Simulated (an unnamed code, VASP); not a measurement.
# Cross-check of HfTc3 between VASP and the unnamed code, part 2 of 2

Aim: how closely do two programs agree when they are given the same cell, functional and k mesh? The cell is taken from a series of runs on this material, whose earlier steps may have relaxed, scaled, displaced or heated it; both programs get it as it stands.

VASP 6.6.1 and the unnamed code.

So far: The structure; VASP: relaxation of cell and atoms, r2SCAN.

## (3) the unnamed code: relaxation of cell and atoms, r2SCAN

Level of this step: the unnamed code beside VASP: Kohn-Sham DFT, plane waves, r2SCAN (unnamed code).

The unnamed code runs on its PAW soft_1 files.

The same cell, functional, mesh and smearing now go to the unnamed code, which takes its cutoff from its data sets.

input.yaml

```yaml
crystal:
  lattice:
    - [4.001, 0.0, 0.0]
    - [0.0, 4.001, 0.0]
    - [0.0, 0.0, 4.001]
  atoms:
    - { symbol: Hf, position: [0.0, 0.0, 0.0] }
    - { symbol: Tc, position: [0.5, 0.5, 0.0] }
    - { symbol: Tc, position: [0.5, 0.0, 0.5] }
    - { symbol: Tc, position: [0.0, 0.5, 0.5] }
kpoints:
  mp_grid: { grid: [7, 7, 7] }
scf:
  occupations: { method: fermi_dirac, width: 0.05 }
hamiltonian:
  xc: r2scan
  pseudopotentials: { kind: paw, paw: { Hf: "soft_1/Hf.paw" } }
relax:
  f_tol: 0.015
  max_steps: 70
  cell: {}
output:
  forces: true
  stress: true
```

Run with:

```sh
$ dft run input.yaml --threads 4 --pin off --max-ram 8192MiB --backend cpu --events-out ev --progress --plain --runs-dir out
```

Numbers of over 12 decimals in the logs are rounded to 6 here.

Output:

```text
Engine: dft, aarch64-unknown-linux-gnu
Pseudopotentials: kind: paw
Pseudopotential: Hf, paw, valence charge 26, recommended cutoff 500 eV (meta_gga), soft_1/Hf.paw
Pseudopotential: Tc, paw, valence charge 15, recommended cutoff 500 eV (normal), Tc.paw
Functional definition: r2SCAN
  parameter k0 = 0.174
  parameter k1 = 0.065
  parameter a1 = 4.9479
  exchange = r2scan_x(k0 = k0, k1 = k1, a1 = a1)
  correlation = r2scan_c
Crystal: 4 atoms, lattice volume = 64.048 Å³
Basis set: ecut = 500 eV, 1647 PW (Γ), exchange–correlation on 120×120×120 points (64 copies of the dense FFT grid, shifted against one another)
Bands: 43, of which v1, the nominal top of the filled ones, is band 36 counted from 1 (35 counted from 0)
Symmetry: 48 space group operations
Space group: Pm-3m (ITA 221), of the structure as read, at distance tolerance 4.0e-5 Å
k-points: 20 of 343
Non-local potential: Hf, projectors of the file, l = 0: 3, l = 1: 2, l = 2: 2, l = 3: 3
Non-local potential: Tc, projectors of the file, l = 0: 3, l = 1: 3, l = 2: 2, l = 3: 2
PAW form: soft (Blöchl's): semilocal exchange-correlation on the pseudo side does not see the compensation charge
PAW frozen core: Hf, regenerated for the run's functional (the file was generated under x = pbe(κ = 0.804, μ = 0.219515), c = pbe(β = 0.066725))
PAW frozen core: Tc, regenerated for the run's functional (the file was generated under x = pbe(κ = 0.804, μ = 0.219515), c = pbe(β = 0.066725))
PAW one-centre angular grid: Hf, 974 points (default); XC on 224 Gauss nodes
PAW one-centre angular grid: Tc, 590 points (default); XC on 160 Gauss nodes
Initial density: superposition of atomic densities (chi_scale 0.1, normalization cell, long waves kept (reshape's long-wave potential 0.00 eV rms))
Initial wavefunctions: pseudopotential atomic-orbital guess
Functional: x = r2scan, c = r2scan; τ floored in thin density (d = 2e-4 eV/Å³)
SCF iter   1: F=—  HF=-31964.121048 eV  |F-HF|=—  |Δ(HF+E_count)|=         —  Δρ=1.06e-1  dr2=1.22e1  dr2_τ=1.12e0  ethr=3.10e-3  ⟨swp⟩=4.8  Hψ=2562  notcnv=0
preconditioner: auto → Kerker (q_TF=auto, 2.776 Å⁻¹)  [metal: Δε(μ)=0.013 eV  Ē_g=9.039 eV  σ=0.050 eV  W_gap=0.06  n_scr=26 (ndim 8)  ℏωp=29.0 eV  f_vac=0.000  D(μ)=5.01/eV (n_scr^D=56)]
SCF iter   2: F=—  HF=-31962.171021 eV  |F-HF|=—  |Δ(HF+E_count)|=    1.95e0  Δρ=2.48e-2  dr2=2.20e-1  dr2_τ=8.05e-1  ethr=3.10e-3  ⟨swp⟩=2.8  Hψ=1767  notcnv=0  defer=16
SCF iter   3: F=—  HF=-31962.164254 eV  |F-HF|=—  |Δ(HF+E_count)|=   6.77e-3  Δρ=1.67e-2  dr2=1.15e-1  dr2_τ=8.91e-3  ethr=3.10e-4  ⟨swp⟩=2.0  Hψ=1368  notcnv=0  defer=16
SCF iter   4: F=—  HF=-31962.161876 eV  |F-HF|=—  |Δ(HF+E_count)|=   2.38e-3  Δρ=8.26e-3  dr2=2.60e-2  dr2_τ=2.95e-3  ethr=1.62e-4  ⟨swp⟩=2.0  Hψ=1629  notcnv=0  defer=16
SCF iter   5: F=—  HF=-31962.173927 eV  |F-HF|=—  |Δ(HF+E_count)|=   1.21e-2  Δρ=2.27e-3  dr2=3.85e-3  dr2_τ=3.04e-4  ethr=3.66e-5  ⟨swp⟩=2.0  Hψ=1576  notcnv=0  defer=16
SCF iter   6: F=—  HF=-31962.173386 eV  |F-HF|=—  |Δ(HF+E_count)|=   5.41e-4  Δρ=5.36e-4  dr2=2.23e-4  dr2_τ=4.85e-5  ethr=5.42e-6  ⟨swp⟩=2.0  Hψ=1246  notcnv=0  defer=16
SCF iter   7: F=—  HF=-31962.173436 eV  |F-HF|=—  |Δ(HF+E_count)|=   5.05e-5  Δρ=1.91e-4  dr2=3.88e-5  dr2_τ=3.97e-6  ethr=3.14e-7  ⟨swp⟩=2.0  Hψ=1430  notcnv=0  defer=16
SCF iter   8: F=—  HF=-31962.173427 eV  |F-HF|=—  |Δ(HF+E_count)|=   8.99e-6  Δρ=5.80e-5  dr2=2.04e-6  dr2_τ=3.13e-7  ethr=5.47e-8  ⟨swp⟩=2.0  Hψ=1508  notcnv=0  defer=16
SCF iter   9: F=—  HF=-31962.173428 eV  |F-HF|=—  |Δ(HF+E_count)|=   6.93e-7  Δρ=1.73e-5  dr2=2.27e-7  dr2_τ=9.88e-9  ethr=2.88e-9  ⟨swp⟩=2.1  Hψ=1465  notcnv=0  defer=16
SCF iter  10: F=-31962.173428 eV  HF=-31962.173428 eV  |F-HF|=7.20e-10  |Δ(HF+E_count)|=   7.85e-8  Δρ=4.37e-6  dr2=1.02e-8  dr2_τ=1.78e-9  ethr=1.41e-10  ⟨swp⟩=4.3  Hψ=3064  notcnv=0
SCF 1 converged in 10 iterations: F = -31962.173428 eV  dr2 = 1.02e-8
  greatest PAW one-centre occupation: 0.998 electrons in one spin orbital (limit 2), on the Hf atom at site 0 (counted from 0), in its partial waves of l = 3
relax step   1: F+E_penalty+E_count = -31962.17342819 eV  Δ(F+E_penalty+E_count) = +0.000e0 eV  max|allowed force component| = 4.404e-29 eV/Å  Δτ_max = 0.0000 Å  P = -2.898 GPa  Ω = 64.048 Å³  (10 SCF iters, dr2 threshold 1.00e-7 eV, accepted)
[...]
relax step   2: F+E_penalty+E_count = -31962.14302742 eV  Δ(F+E_penalty+E_count) = +3.040e-2 eV  max|allowed force component| = 9.565e-30 eV/Å  Δτ_max = 0.0000 Å  P = +7.134 GPa  Ω = 61.460 Å³  energy of the carried Pulay correction = +1.025e-3 eV  (7 SCF iters, dr2 threshold 4.00e-7 eV, rejected (line search))
[...]
relax step   3: F+E_penalty+E_count = -31962.18106025 eV  Δ(F+E_penalty+E_count) = -7.632e-3 eV  max|allowed force component| = 2.630e-30 eV/Å  Δτ_max = 0.0000 Å  P = -0.127 GPa  Ω = 63.278 Å³  energy of the carried Pulay correction = +3.004e-4 eV  (10 SCF iters, accepted)
[...]
relax step   4: F+E_penalty+E_count = -31962.18108746 eV  Δ(F+E_penalty+E_count) = -2.721e-5 eV  max|allowed force component| = 1.288e-29 eV/Å  Δτ_max = 0.0000 Å  P = +0.002 GPa  Ω = 63.244 Å³  energy of the carried Pulay correction = +3.141e-4 eV  (4 SCF iters, dr2 threshold 4.03e-8 eV, accepted)
[...]
relax step   5: F+E_penalty+E_count = -31962.18080803 eV  Δ(F+E_penalty+E_count) = +2.794e-4 eV  max|allowed force component| = 1.985e-29 eV/Å  Δτ_max = 0.0000 Å  P = -0.001 GPa  Ω = 63.244 Å³  stress off target by 7.32e-4 GPa  SCF on the basis re-selected at this cell (its energy is not comparable with the rows above)  (6 SCF iters)
basis re-selected at this cell: Δ(F+E_penalty+E_count) = +2.794e-4 eV, ΔP = -0.003 GPa vs the last step (what re-selecting the basis moved, of the pressure what is left beyond the Pulay correction that the steps carried, after the strain that the cell walked since its last selection, with what the two solves' SCF thresholds leave and, on support functions, any second-order correction that the steps lacked; it is no m [...]
SCF converged after 6 iterations
Free energy (F): -31962.180808 eV
Harris-Foulkes:  -31962.180808 eV  (|F-HF|=0.00e0)
Internal energy: -31962.137432 eV  (E = F + TS)
E sigma→0 (E₀):  -31962.159120 eV
Entropy (-TS):   -0.043376 eV (-10.844 meV/atom)
Fermi energy:    21.337972 eV
--- Per-component energies (eV) ---
  E_band       = -142.525095
  E_kinetic    = 2283.975156
  E_local      = -9849.463383  (includes V_loc(G=0)·N_el)
  E_nonlocal   = 910.465180
  E_hartree    = 4066.046350
  E_xc         = -955.959333
  E_vxc        = -1278.329080  (∫ρ·V_xc dr)
  E_paw        = -17605.450513  (= ΣΔE_a)
  E_vpaw       = -423.101876  (= ΣTr[D̂ρ^β])
  E_aug_tail   = 0.000008  (compensation charges beyond the density's cutoff)
  E_vtau       = 81.836248  (kinetic-family band-sum trace: ∫τ·v_τ [+ j·A + Jᵃ·Aᵃ] dr)
  E_ewald      = -10811.341824
  E_core_change = -0.409071  (= ΣΔE_core)
  E_smearing   = -0.043376  (= −TS)
  E_closure    = -0.000000  (closes the sum)
  Σ components = -31962.180808   (vs F -31962.180808, Δ=0.00e0)
--- Forces (eV/Å), atoms counted from 1 ---
  atom   1  Hf     0.00000000     0.00000000    -0.00000000
  atom   2  Tc    -0.00000000    -0.00000000     0.00000000
  atom   3  Tc     0.00000000    -0.00000000    -0.00000000
  atom   4  Tc     0.00000000     0.00000000    -0.00000000
  max |Σ_I F_I| component: 1.74e-29 eV/Å
--- Stress (GPa, compression-positive) ---
       -0.000732       0.000000      -0.000000
        0.000000      -0.000732       0.000000
       -0.000000       0.000000      -0.000732
  P = ⅓ Tr σ = -0.0007 GPa (-0.007 kbar)
--- Relaxed structure (4 steps of the walk, 3 accepted, 1 SCFs on fresh bases) ---
  F+E_penalty+E_count = -31962.18080803 eV   max|allowed force component| = 1.985e-29 eV/Å   (the final SCF, on the basis selected at the relaxed cell)
  cell:  # Å, volume = 63.2436 Å³
    - [3.984180, 0, 0]
    - [0, 3.984180, 0]
    - [0, 0, 3.984180]
  atoms:
    - { symbol: Hf, position: [0, 0, 0] }
    - { symbol: Tc, position: [0.5, 0.5, 0] }
    - { symbol: Tc, position: [0.5, 0, 0.5] }
    - { symbol: Tc, position: [0, 0.5, 0.5] }
```

Wall time 10 s (4 threads of Arm Neoverse V1, shared host); peak memory 0.54 GiB.

Reading the cycles: dr2 is the Hartree energy of the density residual (eV), the measure of convergence; HF is the Harris–Foulkes estimate of the energy, which meets the free energy F at convergence.

## (4) Differences

Known differences besides the potentials themselves: VASP keeps PBE cores, the unnamed code makes them for the functional; the data sets hold 71 valence electrons in the unnamed code (on its PAW soft_1 files) and 49 in VASP; the cutoff is 500 eV in the unnamed code and 600 eV in VASP; the unnamed code adds a Pulay correction to the stress that steers its cell, VASP none. Total energies have different zeros and are not compared.

Compared:

```csv
quantity,unnamed code,VASP,difference
volume (Å³),63.24,63.21,+0.06 %
"edge a after relaxation, in the typed setting (Å)",3.984,3.983,+0.02 %
```

## (5) Results

- difference in volume (relaxation of cell and atoms, r2SCAN): 0.058 %

In words: The difference in volume is 0.058 % (relaxation of cell and atoms, r2SCAN), within the 1.2 % picked in this series as the mark of a large difference, as far as the stopping tolerances let one tell. The data sets hold unlike numbers of valence electrons (71 in the unnamed code and 49 in VASP), so part of the differences may come from the potentials. Such differences can come from data sets, numerical settings and the points named under the comparisons, not from the functional's error against experiment.

[Lines on the potential files, build, host, timing and source positions are cut from VASP's logs without a mark.]

[Logs are printed without paths, hosts, clocks, repeated set-up lines and the standing remarks that a program may print on its own settings, such as how far it seeks lower states.]

[Hosts, paths, dates, database ids (printed as entryN), source tags and the programs' standing remarks are cut or masked in the printed files.]

[VASP runs that did not converge can be left out without a line of their own.]
